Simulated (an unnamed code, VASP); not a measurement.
# WS2: VASP beside the unnamed code, part 3 of 3

Wanted: the spread between two codes on one cell, functional and k mesh. The cell is taken from a series of runs on this material, whose earlier steps may have relaxed, scaled, displaced or heated it; both programs get it as it stands.

VASP 6.6.1 and the unnamed code.

So far: The structure; VASP: zone-centre phonons, PBEsol, pair 1; the unnamed code: zone-centre phonons, PBEsol, pair 1; Comparison; VASP: zone-centre phonons, PBEsol, pair 2; the unnamed code: zone-centre phonons, PBEsol, pair 2.

### Step 8. VASP: zone-centre phonons, PBEsol, pair 3

Level of this step: PBEsol, no spin polarisation; plane waves and PAW (W, S) (VASP).

Second derivatives magnify differences that forces hide, and they need a tight electronic threshold.

INCAR

```
SYSTEM = WS2
PREC = Accurate
ENCUT = 600
EDIFF = 1E-08
NELM = 120
ISMEAR = 0
SIGMA = 0.01
LREAL = .FALSE.
ALGO = Normal
GGA = PS
NBANDS = 15
LASPH = .TRUE.
LORBIT = 11
LWAVE = .FALSE.
LCHARG = .FALSE.
ISIF = 2
IBRION = 8
GGA_COMPAT = .FALSE.
EFERMI = MIDGAP
NELMDL = -8
KPAR = 2
```

POSCAR

```
WS2
1.0
    3.0514713039      0.0000000000      0.0000000000
   -1.5257356520      2.7243831631      0.0000000000
    0.0000000000      0.0000000000     30.0000000000
W S
1 2
Direct
    0.3345503758      0.6691007515      0.3333333333
    0.6660581455      0.3321162909      0.3861437374
    0.6660581455      0.3321162909      0.2805229291
```

KPOINTS

```
Automatic mesh
0
Gamma
12 12 1
0 0 0
```

Potentials, in the order of the species: W and S (PBE family, release 64).

The run is started by

```
> mpirun -np 2 vasp_std
```

Numbers of over 12 decimals in the logs are rounded to 6 here.

The log of the run:

```text
[... set-up lines as in an earlier step ...]
 entering main loop
       N       E                     dE             d eps       ncg     rms          rms(c)
DAV:   1     0.146816241721E+03    0.14682E+03   -0.63076E+03  1290   0.959E+02
DAV:   2    -0.811540978938E+01   -0.15493E+03   -0.14261E+03  2239   0.171E+02
DAV:   3    -0.261993108367E+02   -0.18084E+02   -0.17926E+02  1829   0.737E+01
DAV:   4    -0.265601806752E+02   -0.36087E+00   -0.35930E+00  1741   0.130E+01
[...]
DAV:  28    -0.252726230810E+02   -0.48651E-07    0.57727E-10  1359   0.521E-05    0.469E-05
DAV:  29    -0.252726231026E+02   -0.21625E-07    0.66237E-10  1170   0.384E-05    0.107E-05
DAV:  30    -0.252726231124E+02   -0.97548E-08    0.70015E-10  1261   0.242E-05
   1 F= -.25272623E+02 E0= -.25272623E+02  d E =0.000000E+00
 Linear response reoptimize wavefunctions to high precision
DAV:   1    -0.252726231132E+02   -0.80854E-09    0.76210E-10  1289   0.895E-06
DAV:   2    -0.252726231132E+02   -0.36380E-10    0.77220E-10  1275   0.413E-06
 Linear response DOF=           6
 Linear response progress:
[...]
RMM:  10    -0.916939259373E-01    0.47803E-06    0.84982E-08  2391   0.900E-05    0.861E-05
RMM:  11    -0.916938079292E-01    0.11801E-06    0.80279E-11  2407   0.696E-05    0.197E-05
RMM:  12    -0.916938133134E-01   -0.53843E-08   -0.23800E-08  2537   0.483E-05    0.943E-06
 first order change of Fermi-energy   0.37151E+00
 force on displaced ion       2 direction 2 :   0.000 -10.884   0.504
 Linear response progress:
  Degree of freedom:   6/  6
       N       E                     dE             d eps       ncg     rms          rms(c)
RMM:   1    -0.164698206784E+00   -0.16470E+00    0.17200E-02  3059   0.218E+00
RMM:   2    -0.160944472197E+00    0.37537E-02   -0.33711E-03  2119   0.441E-01    0.381E-01
RMM:   3    -0.160853742035E+00    0.90730E-04   -0.46109E-04  2204   0.132E-01    0.276E-01
RMM:   4    -0.161030141341E+00   -0.17640E-03   -0.31858E-04  2187   0.858E-02    0.502E-02
[...]
RMM:  17    -0.161007390855E+00    0.20215E-07    0.22249E-08  2581   0.814E-05    0.647E-06
RMM:  18    -0.161007414691E+00   -0.23836E-07    0.35718E-08  2582   0.738E-05    0.160E-06
RMM:  19    -0.161007415578E+00   -0.88652E-09    0.97156E-08  2391   0.613E-05    0.170E-06
 first order change of Fermi-energy  -0.33928E+00
 force on displaced ion       2 direction 3 :  -0.000   0.506 -19.291
 Linear response finished
```

Parts of OUTCAR (step 8):

```text
  Total        2.5995268      0.3517940     -0.0471122     -0.0000000      0.0000000      0.0000000
  in kB       16.6996034      2.2599577     -0.3026531     -0.0000000      0.0000000      0.0000000
  external PRESSURE =       6.2189693 kB  Pullay stress =       0.0000000 kB

 POSITION                                       TOTAL-FORCE (eV/Angst)
 -----------------------------------------------------------------------------------
      0.00000      1.82289     10.00000        -0.000000      0.003970     -0.000000
      1.52574      0.90481     11.58431         0.000000     -0.001985     -0.012387
      1.52574      0.90481      8.41569         0.000000     -0.001985      0.012387
 -----------------------------------------------------------------------------------
    total drift:                               -0.000001      0.000173      0.000003

[... 2 further parts left out ...]
```

### Step 9. The unnamed code: zone-centre phonons, PBEsol, pair 3

The same cell, functional and mesh now go to the unnamed code, which takes its cutoff from its data sets.

The cell is taken from a series of runs on this material, whose earlier steps may have relaxed, scaled, displaced or heated it; both programs get it as it stands.

input.yaml

```yaml
crystal:
  lattice:
    - [3.0514713039, 0.0, 0.0]
    - [-1.525735652, 2.7243831631, 0.0]
    - [0.0, 0.0, 30.0]
  atoms:
    - { symbol: W, position: [0.3345503758, 0.6691007515, 0.3333333333] }
    - { symbol: S, position: [0.6660581455, 0.3321162909, 0.3861437375] }
    - { symbol: S, position: [0.6660581455, 0.3321162909, 0.2805229292] }
  periodic: [true, true, false]
kpoints:
  mp_grid: { grid: [12, 12, 1] }
hamiltonian:
  xc: pbesol
  pseudopotentials: { kind: paw, paw: { folder: soft_1 }, xc_functional: pbe }
scf:
  occupations: { method: fixed }
output:
  eigenvalues: true
phonons:
  method: dfpt
```

The run is started by

```
> dft run input.yaml --threads 4 --pin off --max-ram 16384MiB --backend cpu --events-out ev --progress --plain --runs-dir out
```

The log of the run:

```text
zone centre: on kpoints.mp_grid the ground state, and the responses unless they are solved on pairs of k-points, stand on 43 of the mesh's 144 k-points, reduced under 2 symmetry operations, with k and −k counted as one. Each operation leaves every solved displacement unchanged or reverses it
[...]
Crystal: 3 atoms, lattice volume = 249.401 Å³
[...]
k-point 2: bands = [... 9 lower, -7.7607, -7.5928, -7.1672, -6.2945, -3.4491, -2.6878, -2.6155, -1.7520]
  k-point 42: bands = [... 9 lower, -9.4602, -9.0207, -7.6481, -6.3793, -3.1829, -2.3331, -1.6644, -0.3404]
[...]
ASR residual: 1.108e-4 → 0.000e0 eV/Å²; symmetrization residual: 7.543e-6 eV/Å²
  ASR residual per site (eV/Å²): 1.11e-4 2.50e-5 2.50e-5
  Γ frequencies (cm⁻¹): 0.00 0.00 0.00 295.52 300.76 356.57 363.89 418.97 444.64
[...]
[key lines of the parts left out:]
SCF converged after 11 iterations
Free energy (F): -12030.029596 eV
Fermi energy:    -5.668825 eV
```

Wall time 35 s (4 threads of Arm Neoverse V2, shared host); peak memory 1 GiB.

### Step 10. Side by side

What differs besides the data sets and the points named for the pairs above, as far as they apply: the data sets hold 26 valence electrons in the unnamed code (on its PAW soft_1 files) and 18 in VASP. Total energies have different zeros and are not compared.

Both answers:

```
             quantity  unnamed  VASP  difference
optical mode 1 (cm⁻¹)   295.5  297.6     -0.70 %
optical mode 2 (cm⁻¹)   300.8  303.0     -0.74 %
optical mode 3 (cm⁻¹)   356.6  358.9     -0.65 %
optical mode 4 (cm⁻¹)   363.9  366.3     -0.66 %
optical mode 5 (cm⁻¹)   419.0  423.7     -1.12 %
optical mode 6 (cm⁻¹)   444.6  447.1     -0.56 %
```

Modes are paired by rising frequency, not by their patterns, so a pair may set unlike modes beside each other; they are those without the splitting of longitudinal modes. Where the cell holds vacuum, a pressure given here is an average over it and none of the material.

### Step 11. Summary of results

- r.m.s. difference of the optical zone-centre modes, each program's sorted by frequency (zone-centre phonons, PBEsol, pair 1): 3.2 cm⁻¹
- difference in optical mode 5 (zone-centre phonons, PBEsol, pair 1): -1.2 %
- r.m.s. difference of the optical zone-centre modes, each program's sorted by frequency (zone-centre phonons, PBEsol, pair 2): 3.0 cm⁻¹
- difference in optical mode 5 (zone-centre phonons, PBEsol, pair 2): -1.2 %
- r.m.s. difference of the optical zone-centre modes, each program's sorted by frequency (zone-centre phonons, PBEsol, pair 3): 2.9 cm⁻¹
- difference in optical mode 5 (zone-centre phonons, PBEsol, pair 3): -1.1 %

**Reading.** The r.m.s. difference of the optical zone-centre modes, each program's sorted by frequency is 3.2 cm⁻¹ (zone-centre phonons, PBEsol, pair 1). The data sets hold unlike numbers of valence electrons (26 in the unnamed code and 18 in VASP), so part of the differences may come from the potentials. Among the rows given in per cent, the largest difference of the zone-centre phonons, PBEsol, pair 1 pair is in optical mode 5, -1.2 %. Among the rows given in per cent, the largest difference of the zone-centre phonons, PBEsol, pair 2 pair is in optical mode 5, -1.2 %. Among the rows given in per cent, the largest difference of the zone-centre phonons, PBEsol, pair 3 pair is in optical mode 5, -1.1 %. Such differences can come from data sets, numerical settings and the points named under the comparisons, not from the functional's error against experiment.

[Lines on the potential files, build, host, timing and source positions are cut from VASP's logs without a mark.]

[Logs are printed without paths, hosts, clocks, repeated set-up lines and the standing remarks that a program may print on its own settings, such as how far it seeks lower states.]

[Hosts, paths, dates, database ids (printed as entryN), source tags and the programs' standing remarks are cut or masked in the printed files.]

[VASP runs that did not converge can be left out without a line of their own.]
